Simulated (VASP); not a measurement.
```xyz
6
Lattice="0.0000 4.1175 4.2629 2.3895 0.0000 4.2629 2.3895 4.1175 0.0000" Properties=species:S:1:pos:R:3 pbc="T T T"
Ti     2.3749     4.1155     4.2470
Ti     3.5884     6.2042     6.3782
Si     2.4360     6.8552     4.2609
Si     2.3828     1.3249     4.2616
Si     1.1659     3.4026     2.1715
Si     1.1944     0.7440     2.1267
```

Calculation: PBE GGA, VASP's PBE PAW potentials (set 64) (plane waves; VASP 6.6.1). Settings: 300 eV cut-off, 6×6×6 Γ-centred mesh, Gaussian smearing of 0.14 eV, potentials Ti_sv Si.

At this cut-off the stress carries a Pulay error, which pulls relaxed volumes low.

Task: Give the force on each atom (eV/Å).

Result: 
```csv
atom,Fx,Fy,Fz
Ti1,0.399,-0.051,0.339
Ti2,-0.089,-0.262,0.417
Si3,-0.567,0.214,0.020
Si4,0.135,0.090,-0.089
Si5,0.147,0.181,-0.631
Si6,-0.025,-0.173,-0.056
```

Task: Give the stress tensor in GPa (positive for a compressed cell).

Result: 
```
2.41  0.17  0.84
0.17  1.96  0.07
0.84  0.07  1.74
```
The pressure is its mean diagonal, 2.04 GPa.

The structure comes from a computed database's TiSi2 entry; how it stands against other phases isn't given here. The cell was not relaxed at this level, atoms are displaced from their ideal sites.
